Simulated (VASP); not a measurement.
These are PBE GGA, VASP's PBE PAW potentials (set 64) (plane waves; VASP) values and carry that method's errors.

Input for VASP

### INCAR
```
ALGO = Normal
EDIFF = 1E-6
EDIFFG = -0.02
ENCUT = 500
GGA = PE
IBRION = 2
ISIF = 3
ISMEAR = 0
LASPH = .TRUE.
LCHARG = .FALSE.
LMAXMIX = 6
LREAL = .FALSE.
LWAVE = .FALSE.
NELM = 100
NSW = 60
PREC = Accurate
SIGMA = 0.05
SYSTEM = KTaO3
```

KPOINTS:
```
Automatic mesh
0
Gamma
5 5 5
0 0 0
```

**POSCAR**
```
KTaO3
1
    4.0278943105     0.0000000000    -0.0000000000
   -0.0000000000     4.0278943105     0.0000000000
    0.0000000000     0.0000000000     4.0278943105
K Ta O
1 1 3
Direct
  0.5000000000   0.5000000000   0.5000000000
  0.0000000000   0.0000000000   0.0000000000
  0.0000000000   0.5000000000   0.0000000000
  0.5000000000   0.0000000000   0.0000000000
  0.0000000000   0.0000000000   0.5000000000
```

POTCAR, in this order: K_sv Ta_pv O (PBE.64 set). Program: vasp_std.

Output of the run:

OSZICAR:
```
       N       E                     dE             d eps       ncg     rms          rms(c)
DAV:   1     0.321999864470E+03    0.32200E+03   -0.20768E+04   460   0.160E+03
DAV:   2    -0.305916827827E+02   -0.35259E+03   -0.34828E+03   551   0.440E+02
DAV:   3    -0.491763904107E+02   -0.18585E+02   -0.18542E+02   680   0.102E+02
DAV:   4    -0.497449122065E+02   -0.56852E+00   -0.56816E+00   717   0.117E+01
DAV:   5    -0.497491987486E+02   -0.42865E-02   -0.42865E-02   633   0.103E+00    0.339E+01
DAV:   6    -0.412866829508E+02    0.84625E+01   -0.44574E+01   563   0.460E+01    0.135E+01
DAV:   7    -0.411212431743E+02    0.16544E+00   -0.23256E+00   594   0.103E+01    0.874E+00
DAV:   8    -0.410710019827E+02    0.50241E-01   -0.39540E-01   573   0.548E+00    0.146E+00
DAV:   9    -0.410635818853E+02    0.74201E-02   -0.33954E-02   637   0.129E+00    0.274E-01
DAV:  10    -0.410628536684E+02    0.72822E-03   -0.85517E-03   624   0.683E-01    0.455E-02
DAV:  11    -0.410629291468E+02   -0.75478E-04   -0.39306E-04   643   0.154E-01    0.395E-02
DAV:  12    -0.410629625039E+02   -0.33357E-04   -0.45852E-05   659   0.555E-02    0.622E-03
DAV:  13    -0.410629626238E+02   -0.11990E-06   -0.45020E-06   608   0.167E-02
   1 F= -.41062963E+02 E0= -.41062963E+02  d E =-.410630E+02
```

File OUTCAR:
```
------------------------ aborting loop because EDIFF is reached ----------------------------------------
  FORCE on cell =-STRESS in cart. coord.  units (eV):
  Direction    XX          YY          ZZ          XY          YZ          ZX
  --------------------------------------------------------------------------------------
  Total        0.0096117      0.0096117      0.0096117      0.0000000     -0.0000000      0.0000000
  in kB        0.2356550      0.2356550      0.2356550      0.0000000     -0.0000000      0.0000000
  external PRESSURE =       0.2356550 kB  Pullay stress =       0.0000000 kB
  volume of cell :       65.35
      direct lattice vectors                 reciprocal lattice vectors
     4.027894310  0.000000000  0.000000000     0.248268679  0.000000000  0.000000000
     0.000000000  4.027894310  0.000000000     0.000000000  0.248268679  0.000000000
     0.000000000  0.000000000  4.027894310     0.000000000  0.000000000  0.248268679
 POSITION                                       TOTAL-FORCE (eV/Angst)
 -----------------------------------------------------------------------------------
      2.01395      2.01395      2.01395         0.000000      0.000000      0.000000
      0.00000      0.00000      0.00000         0.000000      0.000000      0.000000
      0.00000      2.01395      0.00000         0.000000      0.000000      0.000000
      2.01395      0.00000      0.00000         0.000000      0.000000      0.000000
      0.00000      0.00000      2.01395         0.000000      0.000000      0.000000
 -----------------------------------------------------------------------------------
    total drift:                                0.000000     -0.000000      0.000000
  FREE ENERGIE OF THE ION-ELECTRON SYSTEM (eV)
  ---------------------------------------------------
  free  energy   TOTEN  =       -41.0629626238 eV

  energy  without entropy=      -41.0629626238  energy(sigma->0) =      -41.06296262

 reached required accuracy - stopping structural energy minimisation
```
(Selected blocks of OUTCAR.)

OUTCAR:
```
 val. band max:        1.4960282735   @ k =   0.4000   0.4000   0.4000

 cond. band min:       3.7085498055   @ k =   0.0000   0.0000   0.0000


 Fermi energy:         1.8402079604

 k-point     1 :       0.0000    0.0000    0.0000
  band No.  band energies     occupation
      1     -32.6609      2.00000
      2     -32.6609      2.00000
      3     -32.6609      2.00000
      4     -25.7464      2.00000
      5     -15.8410      2.00000
      6     -15.1439      2.00000
      7     -15.1439      2.00000
      8      -9.2883      2.00000
      9      -9.2883      2.00000
     10      -9.2883      2.00000
     11      -0.8319      2.00000
     12      -0.8319      2.00000
     13      -0.8319      2.00000
     14       0.5890      2.00000
     15       0.5890      2.00000
     16       0.5890      2.00000
     17       0.9710      2.00000
     18       0.9710      2.00000
     19       0.9710      2.00000
     20       3.7085      0.00000
     21       3.7086      0.00000
     22       3.7086      0.00000
     23       7.9922      0.00000

 k-point     2 :       0.2000    0.0000    0.0000
  band No.  band energies     occupation
      1     -32.6881      2.00000
      2     -32.6599      2.00000
      3     -32.6599      2.00000
      4     -25.7383      2.00000
      5     -15.7560      2.00000
      6     -15.1371      2.00000
      7     -14.9402      2.00000
      8      -9.2763      2.00000
      9      -9.2763      2.00000
     10      -9.2451      2.00000
     11      -1.7759      2.00000
     12      -0.8608      2.00000
     13      -0.8608      2.00000
     14       0.0619      2.00000
     15       0.0619      2.00000
     16       0.1767      2.00000
     17       0.4333      2.00000
     18       0.8442      2.00000
     19       0.8442      2.00000
     20       3.7572      0.00000
     21       4.7340      0.00000
     22       4.7340      0.00000
     23       8.5137      0.00000

 k-point     3 :       0.4000    0.0000    0.0000
...
```

Unless said otherwise, spin-orbit coupling is left out, though it shifts the bands of the heavy elements here. The band edges are the extremes on the 5×5×5 mesh, which leaves out the zone corner R (0.5, 0.5, 0.5), where the valence band of cubic KTaO3 has its maximum.

The structure comes from a computed database's KTaO3 entry (Pm-3m); how it stands against other phases isn't given here. It was relaxed first. The start is the result of an earlier pass.
